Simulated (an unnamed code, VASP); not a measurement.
# Cross-check of Al (Al(100) film of 5 layers) between VASP and the unnamed code, part 3 of 3

Wanted: the spread between two codes on one cell, functional and k mesh. The cell is taken from a series of runs on this material, whose earlier steps may have relaxed, scaled, displaced or heated it; both programs get it as it stands.

VASP 6.6.1 and the unnamed code.

So far: Set-up; VASP: zone-centre phonons, PBE.

### Step 3. The unnamed code: zone-centre phonons, PBE

Level of this step: the unnamed code beside VASP: Kohn-Sham DFT, plane waves, PBE (unnamed code).

The unnamed code runs on its default PAW (the set named soft_2) files.

The same cell, functional, mesh and smearing now go to the unnamed code, which takes its cutoff from its data sets.

Input file input.yaml:

```yaml
crystal:
  lattice:
    - [2.7868658783, 0.0, 0.0]
    - [0.0, 2.7868658783, 0.0]
    - [0.0, 0.0, 39.999999632]
  atoms:
    - { symbol: Al, position: [0.0, 0.0, 0.1340493111] }
    - { symbol: Al, position: [0.5, 0.5, 0.1860978841] }
    - { symbol: Al, position: [0.0, 0.0, 0.2387500022] }
    - { symbol: Al, position: [0.5, 0.5, 0.2914021203] }
    - { symbol: Al, position: [0.0, 0.0, 0.3434506933] }
  periodic: [true, true, false]
kpoints:
  mp_grid: { grid: [6, 6, 1] }
hamiltonian:
  xc: pbe
scf:
  occupations: { method: methfessel_paxton, width: 0.2 }
output:
  eigenvalues: true
phonons:
  method: dfpt
  qmesh: [2, 2, 1]
  temperatures: { t_max: 1000, t_step: 50 }
  qpath:
    path: [[0.0, 0.0, 0.0], [0.0, 0.5, 0.0], [0.5, 0.5, 0.0], [0.0, 0.0, 0.0]]
    npoints: 10
```

Command:

```console
$ dft run input.yaml --threads 4 --pin off --max-ram 16384MiB --backend cpu --events-out ev --progress --plain --runs-dir out
```

Numbers of over 12 decimals in the logs are rounded to 6 here.

Output:

```text
Engine: dft, aarch64-unknown-linux-gnu
Pseudopotentials: kind: paw
Pseudopotential: Al, paw, valence charge 3, recommended cutoff 420 eV (normal), Al.paw
Functional definition: PBE
  parameter kappa = 0.804
  parameter beta = 0.066725
  exchange = pbe_x(kappa = kappa, mu = beta*pi^2/3)
  correlation = pbe_c(beta = beta)
Crystal: 5 atoms, lattice volume = 310.665 Å³
Basis set: ecut = 420 eV, 6193 PW (Γ), exchange–correlation on 40×40×800 points (8 copies of the dense FFT grid, shifted against one another)
Bands: 13, of which v1, the nominal top of the filled ones, is band 8 counted from 1 (7 counted from 0)
Symmetry: 16 space group operations
k-points: 10 of 36
Non-local potential: Al, projectors of the file, l = 0: 2, l = 1: 2, l = 2: 1
PAW form: soft (Blöchl's): semilocal exchange-correlation on the pseudo side does not see the compensation charge
PAW one-centre angular grid: Al, 110 points (default); XC on 64 Gauss nodes
Initial density: superposition of atomic densities (neutral atoms: chi_scale 0, normalization atom), corrected by the library's trained network
Initial wavefunctions: pseudopotential atomic-orbital guess
Functional: x = pbe(κ = 0.804, μ = 0.219515), c = pbe(β = 0.066725)
SCF iter   1: F=—  HF=-2686.593295 eV  |F-HF|=—  |Δ(HF+E_count)|=         —  Δρ=1.37e-3  dr2=2.22e-2  ethr=1.77e-3  ⟨swp⟩=10.4  Hψ=1303  notcnv=0
preconditioner: auto → LDOS  [metal: Δε(μ)=0.053 eV  Ē_g=6.643 eV  σ=0.200 eV  W_gap=0.22  n_scr=20 (ndim 8)  ℏωp=8.2 eV  f_vac=0.658  D(μ)=5.07/eV (n_scr^D=20)  β→1.0]
SCF iter   2: F=—  HF=-2686.588685 eV  |F-HF|=—  |Δ(HF+E_count)|=   4.61e-3  S|Δr|=    0.00e0  Δρ=6.59e-4  dr2=5.17e-3  ethr=1.48e-4  ⟨swp⟩=2.2  Hψ=273  notcnv=0  defer=3
SCF iter   3: F=—  HF=-2686.589030 eV  |F-HF|=—  |Δ(HF+E_count)|=   3.45e-4  S|Δr|=    0.00e0  Δρ=2.52e-4  dr2=1.64e-3  ethr=3.45e-5  ⟨swp⟩=2.2  Hψ=180  notcnv=0  defer=3
SCF iter   4: F=—  HF=-2686.588904 eV  |F-HF|=—  |Δ(HF+E_count)|=   1.26e-4  S|Δr|=    0.00e0  Δρ=1.12e-4  dr2=2.05e-4  ethr=1.09e-5  ⟨swp⟩=2.6  Hψ=196  notcnv=0  defer=3
SCF iter   5: F=—  HF=-2686.588903 eV  |F-HF|=—  |Δ(HF+E_count)|=   1.16e-6  S|Δr|=    0.00e0  Δρ=3.42e-5  dr2=2.97e-5  ethr=1.37e-6  ⟨swp⟩=2.3  Hψ=204  notcnv=0  defer=3
SCF iter   6: F=—  HF=-2686.588907 eV  |F-HF|=—  |Δ(HF+E_count)|=   4.12e-6  S|Δr|=    0.00e0  Δρ=1.06e-5  dr2=2.37e-6  ethr=1.98e-7  ⟨swp⟩=2.0  Hψ=192  notcnv=0  defer=3
SCF iter   7: F=—  HF=-2686.588906 eV  |F-HF|=—  |Δ(HF+E_count)|=   5.96e-7  S|Δr|=    0.00e0  Δρ=2.97e-6  dr2=1.56e-7  ethr=1.58e-8  ⟨swp⟩=2.3  Hψ=184  notcnv=0  defer=3
SCF iter   8: F=—  HF=-2686.588898 eV  |F-HF|=—  |Δ(HF+E_count)|=   8.27e-6  S|Δr|=    0.00e0  Δρ=7.50e-7  dr2=5.20e-9  ethr=1.04e-9  ⟨swp⟩=3.1  Hψ=259  notcnv=0  defer=3
SCF iter   9: F=—  HF=-2686.588898 eV  |F-HF|=—  |Δ(HF+E_count)|=   9.71e-9  S|Δr|=    0.00e0  Δρ=1.58e-7  dr2=6.12e-11  ethr=3.47e-11  ⟨swp⟩=2.7  Hψ=226  notcnv=0  defer=3
SCF iter  10: F=-2686.588898 eV  HF=-2686.588898 eV  |F-HF|=1.13e-10  |Δ(HF+E_count)|=   2.52e-9  S|Δr|=    0.00e0  Δρ=2.94e-8  dr2=4.29e-12  ethr=1.00e-12  ⟨swp⟩=23.0  Hψ=1168  notcnv=0
SCF 1 converged in 10 iterations: F = -2686.588898 eV  dr2 = 4.29e-12
  greatest PAW one-centre occupation: 0.478 electrons in one spin orbital (limit 2), on the Al atom at site 4 (counted from 0), in its partial waves of l = 0
phonons: the bands overlap, so this run is a metal and interpolates without the dipole-dipole term. If the crystal is really an insulator or semiconductor, its LO-TO splitting is missing
NSCF: frozen V_eff on 10 k-points
NSCF: frozen V_eff on 16 k-points
DFPT response loops at q = (0, 0, 0) (fractional): preconditioner auto → none (partly filled bands, converged f_vac=0.660); β = 0.50; Broyden in place of MSR1
NSCF: frozen V_eff on 32 k-points
DFPT response loops at q = (0, -0.5, 0) (fractional): mixed as the last ones told, above
NSCF: frozen V_eff on 32 k-points
DFPT response loops at q = (-0.5, -0.5, 0) (fractional): mixed as the last ones told, above
SCF converged after 10 iterations
Stability not checked: this state was not tested for a lower state beside it, because cold or Methfessel-Paxton smearing, or corrected tetrahedra, fill the levels in a way that the test cannot read (fill_not_monotonic; see scf.lower_state_search)
Free energy (F): -2686.588898 eV
Harris-Foulkes:  -2686.588898 eV  (|F-HF|=1.13e-10)
Internal energy: -2686.562968 eV  (E = F + TS)
E sigma→0 (E₀):  -2686.582415 eV
Entropy (-TS):   -0.025930 eV (-5.186 meV/atom)
Fermi energy:    -4.230934 eV
--- Per-component energies (eV) ---
  E_band       = -124.458357
  E_kinetic    = 110.578895
  E_local      = -17005.643399  (includes V_loc(G=0)·N_el)
  E_nonlocal   = 52.289190
  E_hartree    = 8439.256308
  E_xc         = -196.501242
  E_vxc        = -141.851803  (∫ρ·V_xc dr)
  E_paw        = -2336.712969  (= ΣΔE_a)
  E_vpaw       = -18.343876  (= ΣTr[D̂ρ^β])
  E_aug_tail   = -0.000010  (compensation charges beyond the density's cutoff)
  E_ewald      = 8250.170259
  E_smearing   = -0.025930  (= −TS)
  E_closure    = 0.000000  (closes the sum)
  Σ components = -2686.588898   (vs F -2686.588898, Δ=0.00e0)
--- Band table (eV; the first three rows and the last of 10) ---
  k-point 0: bands = [... 4 lower, -8.5515, -6.6659, -3.7316, -1.5033 (-1.5033°), -0.3608 (-0.3713°), 0.2160, 0.7570, 1.2785, ... 1 higher]
  k-point 1: bands = [... 4 lower, -8.0379, -6.1742, -3.2822, -2.3687, -1.6962, -0.9315 (-0.9316°), -0.3513 (-0.3513°), 0.1714, ... 1 higher]
  k-point 2: bands = [... 4 lower, -6.8660, -6.4617, -5.9973, -4.7143, -4.6646, -2.8182, -1.7459, -0.4624, ... 1 higher]
  k-point 9: bands = [... 4 lower, -5.0213, -4.9496, -4.4039, -4.4039, -4.3351, -3.9010, -3.0067, -2.6252, ... 1 higher]
  ° read free of the cell's end (the report's vacuum.weakly_bound_levels)
--- Phonons (Γ-DFPT): 6 representative perturbations + reference (Σ response iterations 21) ---
  ASR residual: 6.151e-5 → 0.000e0 eV/Å²; symmetrization residual: 5.743e-7 eV/Å²
  ASR residual per site (eV/Å²): 4.87e-5 5.52e-5 6.15e-5 5.52e-5 4.87e-5
  Γ frequencies (cm⁻¹): 0.00 0.00 0.00 31.98 31.98 93.15 117.05 117.05 127.77 127.77 171.01 171.01 219.58 249.97 286.57
--- Phonons (arbitrary-q DFPT): 3 irreducible q on the 2×2×1 mesh ---
  q = [0.0000, 0.0000, 0.0000] (star 1, of the zone-centre solve; hermiticity 2.00e-7, symmetrization 2.56e-15): -0.00 -0.00 0.00 31.98 31.98 93.15 117.05 117.05 127.77 127.77 171.01 171.01 219.58 249.97 286.57
  q = [0.0000, -0.5000, 0.0000] (star 2, 9 solved perturbations on 16 of 36 k-point pairs; hermiticity 1.56e-7, symmetrization 8.97e-9): 80.72 94.06 126.12 130.80 131.10 143.10 145.85 157.30 180.52 182.58 272.40 295.31 312.01 312.75 328.15
  q = [-0.5000, -0.5000, 0.0000] (star 1, 6 solved perturbations in 78 linear systems a pass and spin channel, the states on 16 of 36 k-point pairs; hermiticity 1.04e-7, symmetrization 6.05e-10): 133.29 133.29 142.23 157.92 181.76 195.01 203.47 234.18 234.18 262.27 262.27 295.43 295.43 295.67 295.67
  sum rule: each row above includes the acoustic sum rule's correction from the zone centre's row sums; it moved no ω² by more than (0.79 cm⁻¹)²
  mesh force constants: q→R imaginary residual 1.09e-17; ASR residual 6.151e-5 → 0.000e0 eV/Å²; symmetrization residual 2.665e-15 eV/Å²
  interpolated dispersion: 31 rows × 15 modes
  density of states and harmonic sums: on the 22×22×1 q-mesh, interpolated from the force constants of a 2×2×1 supercell (no non-analytic term)
  largest difference from the sums on the solved wave vectors: F 3.75e-2 eV, S 9.80e-5 and C_V 6.05e-5 eV/K
  zero-point energy: 0.176526 eV/cell   skipped modes (ω ≤ 0): 7, of them read as no rigid motion or as one in doubt: 4 (4.132e-2 modes/cell left out, lowest -23.63 cm⁻¹)   left out of the sums: 3.17e-3 of the cell's modes: C_V's classical limit lies that fraction below 3 k_B per atom; for a crystal, a wire or a layer, F and S can be off by more, and a phonons.interpolated_qmesh denser along its periods is the remedy for the sampling
```

Wall time 43 s (4 threads of Arm Neoverse V1, shared host); peak memory 0.87 GiB.

### Step 4. Differences

Known differences besides the potentials themselves: the unnamed code cuts the interaction across the vacuum, VASP repeats the sheet without a dipole correction; VASP's run holds the zone centre alone; the cutoff is 420 eV in the unnamed code and 500 eV in VASP. Total energies have different zeros and are not compared.

Compared:

| quantity | unnamed code | VASP | difference |
| --- | --- | --- | --- |
| optical mode 1 to 2 (cm⁻¹) | 32.0 | 40.7 | -8.7 |
| optical mode 3 (cm⁻¹) | 93.2 | 92.9 | +0.23 % |
| optical mode 4 to 5 (cm⁻¹) | 117.0 | 117.0 | +0.01 % |
| optical mode 6 to 7 (cm⁻¹) | 127.8 | 142.7 | -10.48 % |
| optical mode 8 to 9 (cm⁻¹) | 171.0 | 171.3 | -0.17 % |
| optical mode 10 (cm⁻¹) | 219.6 | 219.4 | +0.08 % |
| optical mode 11 (cm⁻¹) | 250.0 | 249.8 | +0.06 % |
| optical mode 12 (cm⁻¹) | 286.6 | 289.9 | -1.16 % |

Modes are paired by rising frequency, not by their patterns, so a pair may set unlike modes beside each other; they are those without the splitting of longitudinal modes. Where the cell holds vacuum, a pressure given here is an average over it and none of the material.

### Step 5. Summary of results

| Quantity | Value |
| --- | --- |
| r.m.s. difference of the optical zone-centre modes, each program's sorted by frequency (zone-centre phonons, PBE) | 7.1 cm⁻¹ |
| difference in optical mode 6 to 7 (zone-centre phonons, PBE) | -10.5 % |

The r.m.s. difference of the optical zone-centre modes, each program's sorted by frequency is 7.1 cm⁻¹ (zone-centre phonons, PBE). Among the rows given in per cent, the largest difference of the zone-centre phonons, PBE pair is in optical mode 6 to 7, -10.5 %. What causes the difference of the zone-centre phonons, PBE pair stays open here. Such differences can come from data sets, numerical settings and the points named under the comparisons, not from the functional's error against experiment.

[Lines on the potential files, build, host, timing and source positions are cut from VASP's logs without a mark.]

[Logs are printed without paths, hosts, clocks, repeated set-up lines and the standing remarks that a program may print on its own settings, such as how far it seeks lower states.]

[Hosts, paths, dates, database ids (printed as entryN), source tags and the programs' standing remarks are cut or masked in the printed files.]

[VASP runs that did not converge can be left out without a line of their own.]
